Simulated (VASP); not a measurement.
# TaO3 (Pm-3m) in VASP: relaxation of cell and atoms with PBE

Aim: the relaxation of cell and atoms of TaO3 with PBE.

All numbers are computed with VASP 6.6.1; they aren't measurements. Logs are shortened: lines on timing, memory, paths and dates and some standing lists are left out, and cuts for length are marked.

### Step 1. The cell of the first run

The structure is cubic, space group Pm-3m (No. 221). The conventional cell has a = 3.988 Å, b = 3.988 Å, c = 3.988 Å, α = 90.00°, β = 90.00°, γ = 90.00°. Within 2.6 Å of Ta (site symmetry m-3m) lie 6 O at 1.99 Å. O (site symmetry 4/mmm) has 2 Ta at 1.99 Å within 2.6 Å.

### Step 2. Relaxation of cell and atoms, PBE

Input file INCAR:

```
PREC = Accurate ; ENCUT = 600
EDIFF = 1E-7 ; ISMEAR = -1
SIGMA = 0.05 ; LREAL = False
LASPH = True ; NELM = 120
ALGO = Normal ; ISIF = 3
LWAVE = False ; LCHARG = False
GGA = PE ; IBRION = 2
NSW = 80 ; EDIFFG = -0.03
GGA_COMPAT = False ; NELMIN = 4
```

Input file KPOINTS:

```
regular mesh
0
Gamma
  5 5 5
```

Input file POSCAR:

```
TaO3
1.0
    3.9883000000      0.0000000000      0.0000000000
    0.0000000000      3.9883000000      0.0000000000
    0.0000000000      0.0000000000      3.9883000000
Ta O
1 3
Direct
    0.0000000000      0.0000000000      0.0000000000
    0.5000000000      0.0000000000      0.0000000000
    0.0000000000      0.5000000000      0.0000000000
    0.0000000000      0.0000000000      0.5000000000
```

Potentials or basis: VASP PAW PBE potentials, release 64 (Ta_pv, O).

Run with:

```sh
$ cat potpaw_PBE.64/Ta_pv/POTCAR potpaw_PBE.64/O/POTCAR > POTCAR
$ mpirun -np 1 vasp_std > vasp.out
```

OUTCAR:

```text
PREC = Accurate
   ENCUT = 600
   EDIFF = 1E-7
   ISMEAR = -1
   LREAL = False
   LASPH = True
   NELM = 120
   ISIF = 3
   GGA = PE
   IBRION = 2
   NSW = 80
   EDIFFG = -0.03
   NELMIN = 4

 ion  position               nearest neighbor table
   1  0.000  0.000  0.000-   2 1.99   3 1.99   4 1.99   4 1.99   3 1.99   2 1.99
   2  0.500  0.000  0.000-   1 1.99   1 1.99
   3  0.000  0.500  0.000-   1 1.99   1 1.99
   4  0.000  0.000  0.500-   1 1.99   1 1.99

  LATTYP: Found a simple cubic cell.
 ALAT       =     3.9883000000

  Lattice vectors:

 A1 = (   3.9883000000,   0.0000000000,   0.0000000000)
 A2 = (   0.0000000000,   3.9883000000,   0.0000000000)
 A3 = (   0.0000000000,   0.0000000000,   3.9883000000)

Analysis of symmetry for initial positions (statically):
=====================================================================
 Subroutine PRICEL returns:
 Original cell was already a primitive cell.

 Routine SETGRP: Setting up the symmetry group for a
 simple cubic supercell.

 Subroutine GETGRP returns: Found 48 space group operations
 (whereof 48 operations were pure point group operations)
 out of a pool of 48 trial point group operations.

The static configuration has the point symmetry O_h .

Analysis of symmetry for dynamics (positions and initial velocities):
=====================================================================
 Subroutine PRICEL returns:
 Original cell was already a primitive cell.

 Routine SETGRP: Setting up the symmetry group for a
 simple cubic supercell.

 Subroutine GETGRP returns: Found 48 space group operations
 (whereof 48 operations were pure point group operations)
 out of a pool of 48 trial point group operations.

The dynamic configuration has the point symmetry O_h .

 Subroutine INISYM returns: Found 48 space group operations
 (whereof 48 operations are pure point group operations),
 and found     1 'primitive' translations

----------------------------------------------------------------------------------------

                                     Primitive cell

  volume of cell :      63.4400

  direct lattice vectors                    reciprocal lattice vectors
     3.988300000  0.000000000  0.000000000     0.250733395  0.000000000  0.000000000
     0.000000000  3.988300000  0.000000000     0.000000000  0.250733395  0.000000000
     0.000000000  0.000000000  3.988300000     0.000000000  0.000000000  0.250733395
[... 61 lines left out ...]
   NGX,Y,Z   is equivalent  to a cutoff of  13.34, 13.34, 13.34 a.u.
   NGXF,Y,Z  is equivalent  to a cutoff of  26.68, 26.68, 26.68 a.u.
 SYSTEM =  unknown system
   PREC   = accura    normal or accurate (medium, high low for compatibility)
   ISTART =      0    job   : 0-new  1-cont  2-samecut
   ICHARG =      2    charge: 1-file 2-atom 10-const
   ISPIN  =      1    spin polarized calculation?
   LNONCOLLINEAR =      F non collinear calculations
   LSORBIT =      F    spin-orbit coupling
   LASPH  =      T    aspherical Exc in radial PAW
   ENCUT  =  600.0 eV  44.10 Ry    6.64 a.u.   7.97  7.97  7.97*2*pi/ulx,y,z
   NELM   =    120;   NELMIN=  4; NELMDL= -5     # of ELM steps
   EDIFF  = 0.1E-06   stopping-criterion for ELM
   LREAL  =      F    real-space projection
   EDIFFG = -.3E-01   stopping-criterion for IOM
   NSW    =     80    number of steps for IOM
   IBRION =      2    ionic relax: 0-MD 1-quasi-New 2-CG
   NFREE  =      1    steps in history (QN), initial steepest desc. (CG)
   ISIF   =      3    stress and relaxation
   ISYM   =      2    0-nonsym 1-usesym 2-fastsym
   POTIM  = 0.5000    time-step for ionic-motion
   TEBEG  =    0.0;   TEEND  =   0.0 temperature during run
   PSTRESS=    0.0 pullay stress
   NELECT =      29.0000    total number of electrons
   NUPDOWN=      -1.0000    fix difference up-down
   EMIN   =  10.00;   EMAX   =-10.00  energy-range for DOS
   EFERMI =   0.00;   METHOD = LEGACY
   ISMEAR =    -1;   SIGMA  =   0.05  broadening in eV -4-tet -1-fermi 0-gaus
   EFERMI_NEDOS =   21; number of points for ismear=-14 and -15
   IALGO  =     38    algorithm
   IMIX   =      4    mixing-type and parameters
     AMIX     =   0.40;   BMIX     =  1.00
     AMIX_MAG =   1.60;   BMIX_MAG =  1.00
  volume/ion in A,a.u.               =      15.86       107.03
  Fermi-wavevector in a.u.,A,eV,Ry     =   1.261110  2.383153 21.638689  1.590399
  Thomas-Fermi vector in A             =   2.394586
   LORBIT       =      0    0 simple, 1 ext, 2 COOP (PROOUT), +10 PAW based schemes
   GGA     = PE    functional components
   LHFCALC =     F    Hartree Fock is set to
   AEXX    =    0.0000 exact exchange contribution
   IVDW    =     0    specifies the selected vdW correction
   LEPSILON=     F    determine dielectric tensor
   LRPA    =     F    only Hartree local field effects (RPA)
 conjugate gradient relaxation of ions
 non-spin polarized calculation
  energy-cutoff  :      600.00
  volume of cell :       63.44
 maximum number of plane-waves:      2139
 NGX is ok and might be reduce to    32
   NGX = 15   NGY = 15   NGZ = 15

--------------------------------------- Ionic step        1  -------------------------------------------

 number of electron      28.9999992 magnetization

 Free energy of the ion-electron system (eV)
  ---------------------------------------------------
  ext. energy  EPLUGINS =         0.00000000
  ---------------------------------------------------
  free energy    TOTEN  =       -35.74232253 eV

  energy without entropy =      -35.73226091  energy(sigma->0) =      -35.73729172

------------------------ aborting loop because EDIFF is reached ----------------------------------------

  FORCE on cell =-STRESS in cart. coord.  units (eV):
  Direction    XX          YY          ZZ          XY          YZ          ZX
  --------------------------------------------------------------------------------------
  -------------------------------------------------------------------------------------
  Total       -1.9065441     -1.9065441     -1.9065441      0.0000000     -0.0000000      0.0000000
  in kB      -48.1497445    -48.1497445    -48.1497445      0.0000000     -0.0000000      0.0000000
  external PRESSURE =     -48.1497445 kB  Pullay stress =       0.0000000 kB
[... 63 lines left out ...]
--------------------------------------- Ionic step        3  -------------------------------------------

 number of electron      28.9999983 magnetization

 Free energy of the ion-electron system (eV)
  ---------------------------------------------------
  ext. energy  EPLUGINS =         0.00000000
  ---------------------------------------------------
  free energy    TOTEN  =       -35.76849973 eV

  energy without entropy =      -35.75900058  energy(sigma->0) =      -35.76375016

 E-fermi :  -1.0155     XC(G=0):  -9.1061

 val. band max:       -1.1325697190   @ k =   0.4000   0.2000   0.2000
 cond. band min:      -0.7453833765   @ k =   0.4000   0.4000   0.4000
 fundamental gap:      0.3871863425
 Fermi energy:        -1.0155139904

 k-point     1 :       0.0000    0.0000    0.0000
  band No.  band energies     occupation
      1     -34.5938      2.00000
      2     -34.5938      2.00000
      3     -34.5938      2.00000
      4     -18.2769      2.00000
      5     -17.5915      2.00000
      6     -17.5915      2.00000
[... 230 lines left out ...]
  FREE ENERGIE OF THE ION-ELECTRON SYSTEM (eV)
  ---------------------------------------------------
  free  energy   TOTEN  =       -35.7684997293 eV

  energy  without entropy=      -35.7590005812  energy(sigma->0) =      -35.76375016

 reached required accuracy - stopping structural energy minimisation
```

OSZICAR:

```text
N       E                     dE             d eps       ncg     rms          rms(c)
DAV:   1     0.251819318568E+03    0.25182E+03   -0.17043E+04   360   0.168E+03
DAV:   2    -0.290390960618E+02   -0.28086E+03   -0.27865E+03   508   0.420E+02
DAV:   3    -0.418387447554E+02   -0.12800E+02   -0.12540E+02   398   0.915E+01
[... 30 lines left out ...]
DAV:   6    -0.357684998922E+02   -0.18613E-05   -0.12924E-04   390   0.856E-02    0.267E-02
DAV:   7    -0.357684993252E+02    0.56704E-06   -0.43377E-06   408   0.196E-02    0.463E-03
DAV:   8    -0.357684995969E+02   -0.27174E-06   -0.94053E-07   402   0.775E-03    0.704E-04
DAV:   9    -0.357684997330E+02   -0.13611E-06   -0.28433E-08   180   0.169E-03    0.483E-04
DAV:  10    -0.357684997293E+02    0.37417E-08   -0.60906E-09   180   0.664E-04
   3 F= -.35768500E+02 E0= -.35763750E+02  d E =-.261772E-01
```

It took 23 s on 1 thread of Intel Xeon 8481C, shared host; peak memory 0.19 GiB.

What came out:

| Property | Result |
| --- | --- |
| Free energy | -35.7685 eV |
| Relaxed volume | 15.44 Å³/atom |
| Relaxed cell | a = 3.953 Å, b = 3.953 Å, c = 3.953 Å, α = 90.00°, β = 90.00°, γ = 90.00° |
| Space group after relaxing (to 0.1 Å) | Pm-3m (No. 221) |
| Energy gained by relaxing | 6.5 meV/atom |
| Ionic steps | 3 |
| Pressure after relaxing | -0.1 GPa |
| Band gap on the k mesh | zero (an odd number of electrons rules out a gap without spin polarisation) |

The path:
| step | energy change (eV) | largest force (eV/Å) | pressure (GPa) | volume (Å³) |
| --- | --- | --- | --- | --- |
| 1 | 0.0000 | 0.0000 | -4.81 | 63.44 |
| 2 | 0.0425 | 0.0000 | 8.88 | 59.16 |
| 3 | -0.0262 | 0.0000 | -0.06 | 61.76 |

Final structure:
```cif
data_structure
_symmetry_space_group_name_H-M 'P 1'
_symmetry_Int_Tables_number 1
_cell_length_a 3.9528
_cell_length_b 3.9528
_cell_length_c 3.9528
_cell_angle_alpha 90.000
_cell_angle_beta 90.000
_cell_angle_gamma 90.000
_cell_volume 61.76
loop_
_atom_site_label
_atom_site_type_symbol
_atom_site_fract_x
_atom_site_fract_y
_atom_site_fract_z
_atom_site_occupancy
Ta1 Ta 0.00000 0.00000 0.00000 1
O1 O 0.50000 0.00000 0.00000 1
O2 O 0.00000 0.50000 0.00000 1
O3 O 0.00000 0.00000 0.50000 1
```

Caveat: spin-orbit coupling is left out, which moves the levels of the heavy elements; an odd number of electrons without spin polarisation forces a metal; a magnetic or distorted state may lie lower.

The gap in the log of VASP goes by the Fermi energy; the results here count the filled bands.